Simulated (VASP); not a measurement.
Given:

```
CELL_PARAMETERS angstrom
      2.29952    -3.98288     0.00000
      2.29952     3.98288     0.00000
      0.00000     0.00000     7.35423
ATOMIC_POSITIONS crystal
  Pb 0.00000 0.00000 0.00000
  I  0.33333 0.66667 0.25212
  I  0.66667 0.33333 0.74788
```

These are MS2 meta-GGA, VASP's PBE PAW potentials (set 64) (plane waves; VASP) values and carry that method's errors. Numerical set-up: 520 eV cut-off, 6×6×4 Γ-centred mesh, tetrahedra with Blöchl corrections, potentials Pb_d I.

The cores are frozen, which limits the accuracy of field gradients.

Q: Give the principal components of the electric field gradient (V/Å²) and the asymmetry η at each nucleus.

A: 
| atom | Vxx | Vyy | Vzz | η |
|---|---|---|---|---|
| Pb1 | -9.9 | -9.9 | 19.8 | 0.00 |
| I2 | -0.5 | -0.5 | 0.9 | 0.00 |
| I3 | -0.5 | -0.5 | 0.9 | 0.00 |

The compound is PbI2 in the 1T layered structure. It was relaxed first, which changed the volume by +7 %.
